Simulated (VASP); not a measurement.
**Ba2SO with PBE + D2: from relaxation to properties**

Aim: relax Ba2SO, then compute properties on the relaxed cell. The steps: first try, rough relaxation of the start cell, full relaxation (PBE + D2), single point with fields (PBE + D2), bands along the symmetry lines (PBE + D2), density of states (PBE + D2), electric field gradients (PBE + D2), elastic tensor by finite strains (PBE + D2) and band structure (HSE06). The cell is invented: it takes the structure of COD entry 5910030, BaO (space group 225 there), with some of its atoms replaced by other elements, volume scaled by an estimate. It may not be a known or stable phase.

Main program and level: VASP 6.6.1; PBE with D2; plane waves and PAW (Ba_sv, S, O), in the first sound run; inputs show where later runs differ.

## 1. The structure

Before any relaxation, the start is as follows. It takes space group P4/mmm (No. 123, tetragonal). The conventional cell has a = 4.145 Å, b = 4.145 Å, c = 5.862 Å, α = 90.00°, β = 90.00°, γ = 90.00°. Ba has 4 S at 2.93 Å and 2 O at 2.93 Å nearest. Ba has 4 O at 2.93 Å and 2 S at 2.93 Å nearest. Nearest to S lie 6 Ba at 2.93 Å. Nearest to O lie 6 Ba at 2.93 Å. It derives from BaO. it takes the structure of COD entry 5910030, BaO (space group 225 there), with some of its atoms replaced by other elements, volume scaled by an estimate. Farther neighbours and most contacts between anions are not listed.

Coordinates:

```xyz
4
Lattice="4.1452 0.0000 0.0000 0.0000 4.1452 0.0000 0.0000 0.0000 5.8622" Properties=species:S:1:pos:R:3 pbc="T T T"
Ba    2.0726    2.0726    2.9311
Ba    0.0000    0.0000    0.0000
S     0.0000    0.0000    2.9311
O     2.0726    2.0726    0.0000
```

## 2. First try

This run is made with a changed input; what comes of it follows.

Input file INCAR:

```
SYSTEM = Ba2SO
PREC = Normal
ENCUT = 250
EDIFF = 1E-06
NELM = 68
ISMEAR = -1
SIGMA = 0.05
LREAL = .FALSE.
ALGO = Normal
GGA = PE
IVDW = 10
NBANDS = 22
LORBIT = 11
LWAVE = .FALSE.
LCHARG = .FALSE.
KPAR = 2
IBRION = 2
NSW = 30
ISIF = 3
EDIFFG = -0.01
```

Input file POSCAR:

```
Ba2SO
1.0
    4.1452280000      0.0000000000      0.0000000000
    0.0000000000      4.1452280000      0.0000000000
    0.0000000000      0.0000000000      5.8622380000
Ba S O
2 1 1
Direct
    0.5000000000      0.5000000000      0.5000000000
    0.0000000000      0.0000000000      0.0000000000
    0.0000000000      0.0000000000      0.5000000000
    0.5000000000      0.5000000000      0.0000000000
```

Input file KPOINTS:

```
Automatic mesh
0
Gamma
6 6 4
0 0 0
```

PAW data sets: Ba_sv, S and O (PBE family, release 64).

Started as:

```sh
mpirun -np 2 vasp_std
```

Output:

```text
[banner, memory and clock lines left out]
running    2 mpi-ranks, on    1 nodes
 distrk:  each k-point on    1 cores,    2 groups
 distr:  one band on    1 cores,    1 groups

 POSCAR found type information on POSCAR BaS O
 POSCAR found :  3 types and       4 ions
 LDA part: xc-table for (Slater+PW92), standard interpolation
 POSCAR, INCAR and KPOINTS ok, starting setup
 FFT: planning ... GRIDC
 FFT: planning ... GRID_SOFT
 FFT: planning ... GRID
 WAVECAR not read
 entering main loop
       N       E                     dE             d eps       ncg     rms          rms(c)
DAV:   1     0.141595062431E+03    0.14160E+03   -0.98008E+03  1320   0.730E+02
DAV:   2    -0.155057190447E+02   -0.15710E+03   -0.14842E+03  1958   0.194E+02
DAV:   3    -0.232461872924E+02   -0.77405E+01   -0.76791E+01  1700   0.461E+01
DAV:   4    -0.234418725004E+02   -0.19569E+00   -0.19558E+00  2008   0.676E+00
DAV:   5    -0.234437829664E+02   -0.19105E-02   -0.19103E-02  1686   0.602E-01    0.104E+01
DAV:   6    -0.214093439875E+02    0.20344E+01   -0.77877E+00  1524   0.125E+01    0.757E+00
DAV:   7    -0.212682215112E+02    0.14112E+00   -0.10756E+00  1652   0.471E+00    0.440E+00
DAV:   8    -0.212395646029E+02    0.28657E-01   -0.13352E-01  1606   0.235E+00    0.106E+00
DAV:   9    -0.212482269792E+02   -0.86624E-02   -0.19665E-02  1828   0.800E-01    0.232E-01
DAV:  10    -0.212495344260E+02   -0.13074E-02   -0.10869E-03  1794   0.198E-01    0.124E-01
DAV:  11    -0.212504705770E+02   -0.93615E-03   -0.11144E-03  1628   0.192E-01    0.458E-02
DAV:  12    -0.212505081834E+02   -0.37606E-04   -0.67664E-05  1910   0.425E-02    0.200E-02
DAV:  13    -0.212505103026E+02   -0.21192E-05   -0.44185E-05  1810   0.350E-02    0.477E-03
DAV:  14    -0.212505102930E+02    0.96729E-08   -0.25008E-06  1406   0.877E-03
   1 F= -.26916684E+02 E0= -.26916684E+02  d E =-.269167E+02
 curvature:   0.00 expect dE= 0.000E+00 dE for cont linesearch  0.000E+00
 trial: gam= 0.00000 g(F)=  0.000E+00 g(S)=  0.677E+01 ort = 0.000E+00 (trialstep = 0.100E+01)
 search vector abs. value=  0.677E+01
 bond charge predicted
       N       E                     dE             d eps       ncg     rms          rms(c)
DAV:   1    -0.617778778385E+02   -0.40527E+02   -0.14056E+03  1356   0.276E+02    0.104E+02
DAV:   2    -0.232199677771E+02    0.38558E+02   -0.10612E+02  1422   0.642E+01    0.177E+01
DAV:   3    -0.125995729142E+02    0.10620E+02   -0.28986E+01  2028   0.414E+01    0.112E+01
DAV:   4    -0.114383531892E+02    0.11612E+01   -0.52643E+00  1656   0.136E+01    0.102E+01
DAV:   5    -0.115706043133E+02   -0.13225E+00   -0.18390E+00  2076   0.743E+00    0.335E+00
DAV:   6    -0.115773097174E+02   -0.67054E-02   -0.14555E-01  1628   0.262E+00    0.149E+00
DAV:   7    -0.116027118965E+02   -0.25402E-01   -0.61692E-02  1710   0.136E+00    0.489E-01
DAV:   8    -0.116012344494E+02    0.14774E-02   -0.70114E-03  1596   0.558E-01    0.255E-01
DAV:   9    -0.116011542118E+02    0.80238E-04   -0.12997E-03  1786   0.286E-01    0.225E-01
DAV:  10    -0.116014133791E+02   -0.25917E-03   -0.19755E-04  1674   0.111E-01    0.245E-02
DAV:  11    -0.116014108465E+02    0.25325E-05   -0.22509E-05  1686   0.354E-02    0.191E-02
DAV:  12    -0.116014108201E+02    0.26436E-07   -0.17581E-05  1632   0.306E-02    0.792E-03
DAV:  13    -0.116014098842E+02    0.93594E-06   -0.23676E-06  1126   0.120E-02
   2 F= -.20420710E+02 E0= -.20416325E+02  d E =0.649597E+01
[... from here on, the cycles between the ionic steps are left out ...]
   3 F= -.28186427E+02 E0= -.28186426E+02  d E =-.126974E+01
   4 F= -.28250978E+02 E0= -.28250968E+02  d E =-.133429E+01
   5 F= -.28256547E+02 E0= -.28256525E+02  d E =-.133986E+01
   6 F= -.28256037E+02 E0= -.28256020E+02  d E =-.133935E+01
   7 F= -.28256106E+02 E0= -.28256089E+02  d E =-.692968E-04
   8 F= -.28256130E+02 E0= -.28256113E+02  d E =-.936713E-04
   9 F= -.28256157E+02 E0= -.28256139E+02  d E =-.264849E-04
  10 F= -.28256229E+02 E0= -.28256211E+02  d E =-.990926E-04
  11 F= -.28256356E+02 E0= -.28256337E+02  d E =-.225425E-03
  12 F= -.28256515E+02 E0= -.28256495E+02  d E =-.385320E-03
  13 F= -.28256475E+02 E0= -.28256452E+02  d E =-.345033E-03
 curvature:   0.17 expect dE= 0.107E-03 dE for cont linesearch  0.994E-04
 ZBRENT: bracketing found
 ZBRENT: interpolating
 opt :   0.2938  next Energy=   -28.256557 (dE=-0.426E-03)
 bond charge predicted
       N       E                     dE             d eps       ncg     rms          rms(c)
DAV:   1    -0.208862312558E+02   -0.12446E-01   -0.72800E-03  1368   0.568E-01    0.124E-01
DAV:   2    -0.208860492296E+02    0.18203E-03   -0.69000E-04  1504   0.158E-01    0.436E-02
DAV:   3    -0.208859998199E+02    0.49410E-04   -0.10646E-04  1756   0.705E-02    0.205E-02
DAV:   4    -0.208859876832E+02    0.12137E-04   -0.53781E-05  1774   0.420E-02    0.118E-02
DAV:   5    -0.208859871417E+02    0.54155E-06   -0.29226E-06  1336   0.751E-03
  14 F= -.28256558E+02 E0= -.28256537E+02  d E =-.428109E-03
 curvature:  -0.07 expect dE=-0.192E-05 dE for cont linesearch -0.352E-06
 trial: gam= 0.00000 g(F)=  0.190E-65 g(S)=  0.273E-04 ort =-0.119E-03 (trialstep = 0.661E-01)
 search vector abs. value=  0.273E-04
 reached required accuracy - stopping structural energy minimisation
```

It took 44 s on 2 MPI ranks of Intel Xeon Platinum 8488C (Sapphire Rapids), shared host; peak memory 0.26 GiB.

The logs omit lines about the potential files and the build; timing stands in the text.

OUTCAR, selected parts (step 2):

```text
ion  position               nearest neighbor table
   1  0.500  0.500  0.500-   3 2.93   3 2.93   3 2.93   3 2.93   4 2.93   4 2.93   2 4.15   2 4.15
                             2 4.15   2 4.15   2 4.15   2 4.15   2 4.15   2 4.15
   2  0.000  0.000  0.000-   4 2.93   4 2.93   4 2.93   4 2.93   3 2.93   3 2.93   1 4.15   1 4.15
                             1 4.15   1 4.15   1 4.15   1 4.15   1 4.15   1 4.15
   3  0.000  0.000  0.500-   1 2.93   1 2.93   1 2.93   1 2.93   2 2.93   2 2.93
   4  0.500  0.500  0.000-   2 2.93   2 2.93   2 2.93   2 2.93   1 2.93   1 2.93

  LATTYP: Found a simple tetragonal cell.
 ALAT       =     4.1452280000
 C/A-ratio  =     1.4142136452

 Subroutine GETGRP returns: Found 16 space group operations
 (whereof 16 operations were pure point group operations)

The static configuration has the point symmetry D_4h.

 Found     30 irreducible k-points:

   k-points           NKPTS =     30   k-points in BZ     NKDIM =     30   number of bands    NBANDS=     22

   dimension x,y,z NGX =    16 NGY =   16 NGZ =   24
   dimension x,y,z NGXF=    32 NGYF=   32 NGZF=   48

   ENCUT  =  250.0 eV  18.37 Ry    4.29 a.u.   5.34  5.34  7.56*2*pi/ulx,y,z

   NELECT =      32.0000    total number of electrons

 k-points in reciprocal lattice and weights: Automatic mesh
   0.00000000  0.00000000  0.00000000       0.007
   0.16666667  0.00000000  0.00000000       0.028
   0.33333333  0.00000000  0.00000000       0.028
   0.50000000  0.00000000  0.00000000       0.014
   0.16666667  0.16666667  0.00000000       0.028
   0.33333333  0.16666667  0.00000000       0.056
   0.50000000  0.16666667  0.00000000       0.028
   0.33333333  0.33333333  0.00000000       0.028
   0.50000000  0.33333333  0.00000000       0.028
[...]
0.50000000  0.33333333  0.50000000       0.028
   0.50000000  0.50000000  0.50000000       0.007

 average (electrostatic) potential at core
       1 -33.8512       2 -34.0314       3 -86.3030       4 -70.2101

 E-fermi :   3.9831

 k-point     1 :       0.0000    0.0000    0.0000
  band No.  band energies     occupation
    ...
     12       3.0220      2.00000
     13       3.0220      2.00000
     14       3.3351      2.00000
     15       3.3351      2.00000
     16       3.5843      1.99931
     17       4.2617      0.00757
     18       7.1484      0.00000
     19       7.1484      0.00000
     20       7.5487      0.00000
     21       7.6083      0.00000
    ...

 k-point     2 :       0.1667    0.0000    0.0000
  band No.  band energies     occupation
    ...
     12       2.3671      2.00000
     13       2.7516      2.00000
     14       2.8790      2.00000
     15       2.9578      2.00000
     16       3.4616      1.99994
     17       5.1841      0.00000
     18       7.0104      0.00000
     19       7.3894      0.00000
     20       8.1599      0.00000
     21       8.2749      0.00000
    ...

 k-point     3 :       0.3333    0.0000    0.0000
  band No.  band energies     occupation
    ...
     12       1.2941      2.00000
     13       2.0489      2.00000
     14       2.2972      2.00000
     15       2.8582      2.00000
     16       3.1990      2.00000
     17       7.0338      0.00000
     18       7.2560      0.00000
     19       8.0860      0.00000
     20       9.1561      0.00000
     21       9.5215      0.00000
    ...

  Number of pair interactions contributing to vdW energy:   62212

  Edisp (eV):   -7.37057

  Total       0.03274     0.03274    -0.01083     0.00000     0.00000     0.00000
  in kB       0.62406     0.62406    -0.20647     0.00000     0.00000     0.00000
  external pressure =        0.35 kB  Pullay stress =        0.00 kB

  energy-cutoff  :      250.00
  volume of cell :       84.06
      direct lattice vectors                 reciprocal lattice vectors
     3.901154414 -0.000000000  0.000000000     0.256334381  0.000000000  0.000000000
     0.000000000  3.901154414 -0.000000000     0.000000000  0.256334381 -0.000000000
    -0.000000000  0.000000000  5.523499056    -0.000000000  0.000000000  0.181044658

 POSITION                                       TOTAL-FORCE (eV/Angst)
 -----------------------------------------------------------------------------------
      1.95058      1.95058      2.76175        -0.000000      0.000000      0.000000
      0.00000      0.00000      0.00000         0.000000     -0.000000      0.000000
     -0.00000      0.00000      2.76175        -0.000000      0.000000      0.000000
      1.95058      1.95058      0.00000         0.000000     -0.000000      0.000000
 -----------------------------------------------------------------------------------
    total drift:                                0.000000      0.000000     -0.000000

  FREE ENERGIE OF THE ION-ELECTRON SYSTEM (eV)
  ---------------------------------------------------
  free  energy   TOTEN  =       -28.2565582822 eV

  energy  without entropy=      -28.2565156528  energy(sigma->0) =      -28.25653697

 reached required accuracy - stopping structural energy minimisation

 total charge
# of ion       s       p       d       tot
------------------------------------------
    1        2.044   5.658   0.555   8.257
    2        2.031   5.643   0.442   8.116
    3        1.355   2.627   0.000   3.981
    4        1.690   3.469   0.000   5.159
--------------------------------------------------
tot          7.120  17.396   0.997  25.513

[... 3 further parts left out ...]
```

Convergence was reached, but on settings outside the sound range, so the numbers are no properties of the crystal.

The fault in the input: cell relaxed at a low cutoff (ENCUT = 250 and PREC = "Normal"). Relax cells at about 1.3 times the default cutoff with PREC = Accurate.

(Part 1 of 7 ends here.)

[Lines on the potential files, build, host, timing and source positions are cut from VASP's logs without a mark.]

[Logs are printed without paths, hosts, clocks, repeated set-up lines and the standing remarks that a program may print on its own settings, such as how far it seeks lower states.]

[Hosts, paths, dates, database ids (printed as entryN), source tags and the programs' standing remarks are cut or masked in the printed files.]

[A measured line is paired with the nearest computed mode of its activity, which favours agreement.]

[In band tables of VASP the shares of atoms and orbitals are scaled to a sum of 1 inside the atoms' spheres.]
